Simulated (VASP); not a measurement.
# ScPtS2 (a cell with a defect) in VASP: a series of runs

The runs below take ScPtS2 (a cell with a defect) through single point, molecular dynamics, with PBE.

All numbers are computed with VASP 6.6.1; they aren't measurements. Logs are shortened: lines on timing, memory, paths and dates and some standing lists are left out, and cuts for length are marked.

**1. Starting point**

The cell holds a defect, 4 atoms: a = 3.244 Å, b = 5.511 Å, c = 5.670 Å, α = 81.75°, β = 108.70°, γ = 71.22°.

The cell was built by a generator and needn't be a form met in nature.

**2. Single point, PBE**

INCAR

```
SYSTEM = ScPtS2
ALGO = Normal
EDIFF = 1E-7
ENCUT = 520
GGA = PE
ISIF = 2
ISMEAR = 1
LASPH = .TRUE.
LCHARG = .TRUE.
LELF = .TRUE.
LREAL = .FALSE.
LVHAR = .TRUE.
LWAVE = .FALSE.
NBANDS = 24
NELM = 100
PREC = Accurate
SIGMA = 0.1
```

KPOINTS

```
k-points
0
G
  5 3 3
  0 0 0
```

POSCAR

```
ScPtS2
1.0
   -0.0077460000     -0.0883060000      3.2424790000
    4.1748880000     -3.1716840000      1.6982060000
    4.2793410000      3.2996700000     -1.7184250000
Sc Pt S
1 1 2
Direct
    0.5538179267      0.6517361314      0.7338453560
    0.9886230784      0.0187806560      1.0130218039
    0.7492809234      0.7479016698      0.2225088451
    0.1347684431      0.2731036534      0.7548977170
```

Potentials or basis: VASP PAW PBE potentials, release 64 (Sc_sv, Pt, S).

Run with:

```console
> cat potpaw_PBE.64/Sc_sv/POTCAR potpaw_PBE.64/Pt/POTCAR potpaw_PBE.64/S/POTCAR > POTCAR
> mpirun -np 1 vasp_std > vasp.out
```

OUTCAR:

```text
SYSTEM = ScPtS2
   EDIFF = 1E-7
   ENCUT = 520
   GGA = PE
   ISIF = 2
   ISMEAR = 1
   LASPH = .TRUE.
   LREAL = .FALSE.
   NELM = 100
   PREC = Accurate

 ion  position               nearest neighbor table
   1  0.554  0.652  0.734-   4 2.27   3 2.81   4 2.84   3 3.05   2 3.15   2 3.22   2 3.24
   2  0.989  0.019  0.013-   4 2.15   3 2.23   3 2.25   4 2.47   1 3.15   1 3.22   1 3.24
   3  0.749  0.748  0.223-   2 2.23   2 2.25   1 2.81   1 3.05
   4  0.135  0.273  0.755-   2 2.15   1 2.27   2 2.47   1 2.84

  LATTYP: Found a triclinic cell.
 ALAT       =     7.3802482898
 B/A-ratio  =     0.4395096704
 C/A-ratio  =     1.1456554790
 COS(alpha) =     0.0051902368
 COS(beta)  =     0.5893744954
 COS(gamma) =     0.6858201260

  Lattice vectors:

 A1 = (  -4.2870870000,  -3.3879760000,   4.9609040000)
 A2 = (  -0.0077460000,  -0.0883060000,   3.2424790000)
 A3 = (  -8.4542290000,  -0.1279860000,   0.0202190000)

Analysis of symmetry for initial positions (statically):
=====================================================================
 Subroutine PRICEL returns:
 Original cell was already a primitive cell.

 Routine SETGRP: Setting up the symmetry group for a
 triclinic supercell.

 Subroutine GETGRP returns: Found  1 space group operations
 (whereof  1 operations were pure point group operations)
 out of a pool of  2 trial point group operations.

The static configuration has the point symmetry C_1 .

Analysis of symmetry for dynamics (positions and initial velocities):
=====================================================================
 Subroutine PRICEL returns:
 Original cell was already a primitive cell.

 Routine SETGRP: Setting up the symmetry group for a
 triclinic supercell.

 Subroutine GETGRP returns: Found  1 space group operations
 (whereof  1 operations were pure point group operations)
 out of a pool of  2 trial point group operations.

The dynamic configuration has the point symmetry C_1 .

 Subroutine INISYM returns: Found  1 space group operations
 (whereof  1 operations are pure point group operations),
 and found     1 'primitive' translations

----------------------------------------------------------------------------------------

                                     Primitive cell

[... 89 lines left out ...]
   LASPH  =      T    aspherical Exc in radial PAW
   ENCUT  =  520.0 eV  38.22 Ry    6.18 a.u.   6.03 10.25 10.54*2*pi/ulx,y,z
   NELM   =    100;   NELMIN=  2; NELMDL= -5     # of ELM steps
   EDIFF  = 0.1E-06   stopping-criterion for ELM
   LREAL  =      F    real-space projection
   EDIFFG = 0.1E-05   stopping-criterion for IOM
   NSW    =      0    number of steps for IOM
   IBRION =     -1    ionic relax: 0-MD 1-quasi-New 2-CG
   NFREE  =      0    steps in history (QN), initial steepest desc. (CG)
   ISIF   =      2    stress and relaxation
   ISYM   =      2    0-nonsym 1-usesym 2-fastsym
   POTIM  = 0.5000    time-step for ionic-motion
   TEBEG  =    0.0;   TEEND  =   0.0 temperature during run
   PSTRESS=    0.0 pullay stress
   NELECT =      33.0000    total number of electrons
   NUPDOWN=      -1.0000    fix difference up-down
   EMIN   =  10.00;   EMAX   =-10.00  energy-range for DOS
   EFERMI =   0.00;   METHOD = LEGACY
   ISMEAR =     1;   SIGMA  =   0.10  broadening in eV -4-tet -1-fermi 0-gaus
   EFERMI_NEDOS =   21; number of points for ismear=-14 and -15
   IALGO  =     38    algorithm
   IMIX   =      4    mixing-type and parameters
     AMIX     =   0.40;   BMIX     =  1.00
     AMIX_MAG =   1.60;   BMIX_MAG =  1.00
  volume/ion in A,a.u.               =      21.85       147.46
  Fermi-wavevector in a.u.,A,eV,Ry     =   1.183235  2.235990 19.048777  1.400046
  Thomas-Fermi vector in A             =   2.319474
   LORBIT       =      0    0 simple, 1 ext, 2 COOP (PROOUT), +10 PAW based schemes
   GGA     = PE    functional components
   LHFCALC =     F    Hartree Fock is set to
   AEXX    =    0.0000 exact exchange contribution
   IVDW    =     0    specifies the selected vdW correction
   LEPSILON=     F    determine dielectric tensor
   LRPA    =     F    only Hartree local field effects (RPA)
 non-spin polarized calculation
 Methfessel and Paxton  Order N= 1 SIGMA  =   0.10
  energy-cutoff  :      520.00
  volume of cell :       87.40
 maximum number of plane-waves:      2367
   NGX = 13   NGY = 21   NGZ = 21

 number of electron      32.9999998 magnetization

 Free energy of the ion-electron system (eV)
  ---------------------------------------------------
  ext. energy  EPLUGINS =         0.00000000
  ---------------------------------------------------
  free energy    TOTEN  =       -22.84649701 eV

  energy without entropy =      -22.84879728  energy(sigma->0) =      -22.84726377

 E-fermi :   5.6179     XC(G=0):  -9.6117

 val. band max:        5.5740525753   @ k =  -0.2000   0.0000   0.3333
 cond. band min:       5.7066178069   @ k =   0.2000  -0.3333   0.3333
 fundamental gap:      0.1325652316
 Fermi energy:         5.6178850560

 k-point     1 :       0.0000    0.0000    0.0000
  band No.  band energies     occupation
      1     -44.8738      2.00000
      2     -23.6339      2.00000
      3     -23.5668      2.00000
      4     -23.2911      2.00000
      5      -9.8880      2.00000
      6      -8.0938      2.00000
[... 610 lines left out ...]
     23       9.3392      0.00000
     24      10.2313      0.00000

------------------------ aborting loop because EDIFF is reached ----------------------------------------

  FORCE on cell =-STRESS in cart. coord.  units (eV):
  Direction    XX          YY          ZZ          XY          YZ          ZX
  --------------------------------------------------------------------------------------
  -------------------------------------------------------------------------------------
  Total       -3.2018174      7.9374520     10.9717878     -2.9348524     -2.4606336     -1.8985364
  in kB      -58.6924168    145.5011877    201.1235045    -53.7986886    -45.1057984    -34.8020132
  external PRESSURE =      95.9774251 kB  Pullay stress =       0.0000000 kB

 VOLUME and BASIS-vectors are now :
 -----------------------------------------------------------------------------
  energy-cutoff  :      520.00
  volume of cell :       87.40
      direct lattice vectors                 reciprocal lattice vectors
    -0.007746000 -0.088306000  3.242479000    -0.001753015  0.165228584  0.312901671
     4.174888000 -3.171684000  1.698206000     0.120675403 -0.158603254 -0.004031134
     4.279341000  3.299670000 -1.718425000     0.115947790  0.155031040  0.004499120

 POSITION                                       TOTAL-FORCE (eV/Angst)
 -----------------------------------------------------------------------------------
      5.85701      0.30544      1.64147         1.432012     -1.147312     -1.150315
      0.12647     -0.10390      3.21511         0.034656     -0.026411     -2.090694
      4.06879     -1.70407      3.31725        -0.331031      2.407081      0.079895
      4.36960      1.61281     -0.39646        -1.135638     -1.233358      3.161114
 -----------------------------------------------------------------------------------
    total drift:                                0.000631     -0.000492     -0.000089

  FREE ENERGIE OF THE ION-ELECTRON SYSTEM (eV)
  ---------------------------------------------------
  free  energy   TOTEN  =       -22.8464970076 eV

  energy  without entropy=      -22.8487972812  energy(sigma->0) =      -22.84726377
```

Run time: 44 s. Hardware: 1 thread of Intel Xeon 6975P-C (Granite Rapids), shared host; peak memory 0.22 GiB.

Results:

```yaml
Free_energy: -22.8465 eV
Pressure: 9.6 GPa
Largest_force: 3.578 eV/Å
Band_gap_on_the_k_mesh: none (metal or under the smearing width)
```

Forces on the atoms (eV/Å):
```
Sc   1.432 -1.147 -1.150
Pt   0.035 -0.026 -2.091
S   -0.331  2.407  0.080
S   -1.136 -1.233  3.161
```

Caveat: the k mesh is coarse (spacing up to 0.44 Å⁻¹), so the values aren't converged.

**3. Single point, PBE**

INCAR

```
PREC = Accurate
ENCUT = 520
EDIFF = 1E-6
ISMEAR = 1
SIGMA = 0.1
LREAL = False
LASPH = True
NELM = 100
ALGO = Normal
ISIF = 2
LWAVE = False
LCHARG = False
GGA = PE
NBANDS = 24
```

KPOINTS

```
regular mesh
0
Gamma
  5 3 3
```

POSCAR

```
ScPtS2
1.0
   -0.0077460000     -0.0883060000      3.2424790000
    4.1748880000     -3.1716840000      1.6982060000
    4.2793410000      3.2996700000     -1.7184250000
Sc Pt S
1 1 2
Direct
    0.5116169861      0.6758588767      0.7228694491
    1.0307006351      0.0175201525      1.0295636951
    0.8409216556      0.6936869934      0.2599218606
    0.0584435573      0.3252737571      0.7167678852
```

Potentials or basis: VASP PAW PBE potentials, release 64 (Sc_sv, Pt, S).

Run with:

```console
> cat potpaw_PBE.64/Sc_sv/POTCAR potpaw_PBE.64/Pt/POTCAR potpaw_PBE.64/S/POTCAR > POTCAR
> mpirun -np 1 vasp_std > vasp.out
```

It took 34 s on 1 thread of Intel Xeon 6975P-C (Granite Rapids), shared host; peak memory 0.22 GiB.

The run converged. Its results:

| Quantity | Value |
| --- | --- |
| Free energy | -22.7167 eV |
| Pressure | 1.3 GPa |
| Largest force | 3.542 eV/Å |
| Band gap on the k mesh | none (metal or under the smearing width) |

Forces in eV/Å, atoms in the order of the input:
```
Sc   2.025 -1.492 -1.973
Pt  -0.632  0.474 -0.477
S    0.469 -1.105  0.311
S   -1.862  2.122  2.139
```

Stress tensor (GPa, compression positive):
```
-5.69 -4.75 -6.72
-4.75  2.68  0.71
-6.72  0.71  7.06
```

Levels at points of the mesh, in eV from the Fermi level:
```
           k point  band 12  band 13  band 14  band 15  band 16  band 17  band 18  band 19  band 20  band 21
(0.00, 0.00, 0.00)    -3.26    -2.56    -2.18    -1.32    -1.15    -0.21     0.69     1.15     1.54     1.73
```

Caveat: the k mesh is coarse (spacing up to 0.44 Å⁻¹), so the values aren't converged.

**4. Single point, PBE**

INCAR

```
SYSTEM = ScPtS2
PREC = Accurate ; ENCUT = 520
EDIFF = 1E-7 ; ISMEAR = 1
SIGMA = 0.1 ; LREAL = .FALSE.
LASPH = .TRUE. ; NELM = 60
ALGO = Fast ; ISIF = 2
LWAVE = .FALSE. ; LCHARG = .FALSE.
GGA = PE ; NBANDS = 24
```

KPOINTS

```
regular mesh
0
G
  5 3 3
  0 0 0
```

POSCAR

```
ScPtS2
1.0
   -0.0077460000     -0.0883060000      3.2424790000
    4.1748880000     -3.1716840000      1.6982060000
    4.2793410000      3.2996700000     -1.7184250000
Sc Pt S
1 1 2
Direct
    0.4073775755      0.7331667189      0.7096418841
    1.0674643653      0.0173244836      1.0434783768
    0.9432704103      0.6817253965      0.2771128535
    0.1123050133      0.3397214367      0.7224595949
```

Run with:

```console
> cat potpaw_PBE.64/Sc_sv/POTCAR potpaw_PBE.64/Pt/POTCAR potpaw_PBE.64/S/POTCAR > POTCAR
> mpirun -np 1 vasp_std > vasp.out
```

Wall time 32 s (1 thread of Intel Xeon 6975P-C (Granite Rapids), shared host); peak memory 0.22 GiB.

It converged, with:

- Free energy: -22.9790 eV
- Pressure: -3.6 GPa
- Largest force: 1.755 eV/Å
- Band gap on the k mesh: none (metal or under the smearing width)

Forces on the atoms (eV/Å):
```
Sc   0.005  0.416  0.175
Pt  -0.757 -0.038  0.126
S    0.403 -1.684 -0.286
S    0.349  1.306 -0.014
```

Stress tensor (GPa, compression positive):
```
-11.09   1.69  -1.18
  1.69  -3.03  -3.55
 -1.18  -3.55   3.20
```

Levels at points of the mesh, in eV from the Fermi level:
```
           k point  band 12  band 13  band 14  band 15  band 16  band 17  band 18  band 19  band 20  band 21
(0.00, 0.00, 0.00)    -3.26    -2.35    -1.67    -1.26    -0.80     0.04     0.20     0.76     1.59     1.76
```

Caveat: the k mesh is coarse (spacing up to 0.44 Å⁻¹), so the values aren't converged. Spin-orbit coupling is left out, which matters for the levels of Pt.

**5. Molecular dynamics, PBE**

INCAR

```
  PREC = Accurate
  ENCUT = 520
  EDIFF = 1E-5
  ISMEAR = 1
  SIGMA = 0.1
  LREAL = False
  LASPH = True
  NELM = 60
  ALGO = Normal
  ISIF = 2
  LWAVE = False
  LCHARG = False
  GGA = PE
  NBANDS = 24
  IBRION = 0
  NSW = 40
  POTIM = 1.5
  TEBEG = 2000.0
  TEEND = 2000.0
  ISYM = 0
  NELMIN = 4
  RANDOM_SEED = 836496 0 0
  MDALGO = 3
  LANGEVIN_GAMMA = 10 10 10
```

KPOINTS

```
regular mesh
0
Gamma
  5 3 3
```

POSCAR

```
ScPtS2
1.0
   -0.0077460000     -0.0883060000      3.2424790000
    4.1748880000     -3.1716840000      1.6982060000
    4.2793410000      3.2996700000     -1.7184250000
Sc Pt S
1 1 2
Direct
    0.5577120000      0.6628280000      0.7422060000
    0.9566640000      0.0182710000      0.9979170000
    0.7068860000      0.7811680000      0.2216460000
    0.3184740000      0.2158130000      0.7934880000
```

Run with:

```console
> cat potpaw_PBE.64/Sc_sv/POTCAR potpaw_PBE.64/Pt/POTCAR potpaw_PBE.64/S/POTCAR > POTCAR
> mpirun -np 1 vasp_std > vasp.out
```

It took 6.5 min on 1 thread of Intel Xeon 6975P-C (Granite Rapids), shared host; peak memory 0.28 GiB.

Step by step:
```csv
step,potential energy change (eV),largest force (eV/Å),pressure (GPa),volume (Å³),temperature (K)
1,0.0000,16.2606,26.97,87.40,2764
2,-0.0370,16.2039,26.62,87.40,3056
3,-0.2659,15.3039,25.29,87.40,4009
4,-0.6263,13.7500,23.29,87.40,5198
5,-1.1181,11.6038,20.53,87.40,6537
6,-1.6405,9.2225,17.46,87.40,8051
7,-2.1079,6.9815,14.47,87.40,9180
8,-2.4747,4.9907,11.90,87.40,10009
9,-2.7141,3.4164,9.85,87.40,10811
10,-2.8391,2.4177,8.32,87.40,11071
11,-2.8594,2.2420,7.34,87.40,11088
12,-2.7884,2.8832,6.72,87.40,10791
13,-2.6428,3.7100,6.56,87.40,10212
14,-2.4348,4.6957,6.78,87.40,10001
15,-2.1785,5.7936,7.22,87.40,9402
16,-1.8998,6.8833,7.79,87.40,8339
17,-1.6387,7.8118,8.38,87.40,7172
18,-1.4228,8.4978,8.79,87.40,6377
19,-1.2991,8.7242,8.77,87.40,6022
20,-1.2849,8.4638,8.25,87.40,6001
21,-1.3645,7.7492,7.30,87.40,6314
22,-1.4746,6.9031,6.27,87.40,6170
23,-1.6094,5.9568,5.11,87.40,6360
24,-1.7234,5.0765,4.05,87.40,6710
25,-1.8055,4.3170,3.12,87.40,6826
26,-1.8747,3.6128,2.19,87.40,7205
27,-1.9195,3.0410,1.34,87.40,7013
28,-1.9366,2.6837,0.63,87.40,6649
29,-1.9241,2.8871,0.06,87.40,6534
30,-1.8928,3.1117,-0.33,87.40,6447
31,-1.8369,3.3648,-0.60,87.40,6660
32,-1.7582,3.6464,-0.67,87.40,6487
33,-1.6711,3.9359,-0.73,87.40,6276
34,-1.5865,4.1966,-0.75,87.40,5950
35,-1.5268,4.3364,-0.86,87.40,5292
36,-1.4829,4.4052,-0.99,87.40,5332
37,-1.4548,4.3813,-1.10,87.40,5445
38,-1.4328,4.3348,-1.27,87.40,4934
39,-1.4338,4.1977,-1.50,87.40,4711
40,-1.4626,3.9687,-1.71,87.40,4814
```

Caveat: the k mesh is coarse (spacing up to 0.44 Å⁻¹), so the values aren't converged. Spin-orbit coupling is left out, which matters for the levels of Pt.
